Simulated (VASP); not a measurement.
Data:

```
AgCl
1.0
    0.00000     2.79853     2.79853
    2.79853     0.00000     2.79853
    2.79853     2.79853     0.00000
Ag Cl
1 1
Direct
  0.00000   0.00000   0.00000
  0.50000   0.50000   0.50000
```

The numbers are results of PBE GGA, VASP's PBE PAW potentials (set 64) (plane waves; VASP 6.6.1), not measurements. Run with 480 eV cut-off, 8×8×8 Γ-centred mesh, Gaussian smearing of 0.050 eV, potentials Ag Cl.

Stress in GPa, positive for a compressed cell; the cube axes lie along x, y and z, and the ions stay on their sites.

```tsv
strain	σxx	σyy	σzz
none	0.21	0.21	0.21
εyy = -2.0 %, εzz = -2.0 %	1.81	2.39	2.39
εzz = +1.5 %	-0.32	-0.32	-0.52
εxx = +2.0 %, εyy = +2.0 %, εzz = +2.0 %	-1.99	-1.99	-1.99
εzz = -2.0 %	1.02	1.02	1.48
```

Task: Fit C11 and C12 to these rows, and predict the stress for εzz = +4.0 %.

Result: Least squares on Δσ_i = −C11 ε_i − C12 (ε_j + ε_k) over all components shown gives C11 = 57 GPa and C12 = 33 GPa, and so σxx, σyy, σzz = -1.13, -1.13, -2.06 GPa. The run gave -1.11, -1.11, -1.42 GPa; the difference holds the non-linear terms and numerical noise.

Left out are shears, moved atoms, failed runs and, from the fit, strains over 2.5 %.

The compound is AgCl in the rock salt structure.
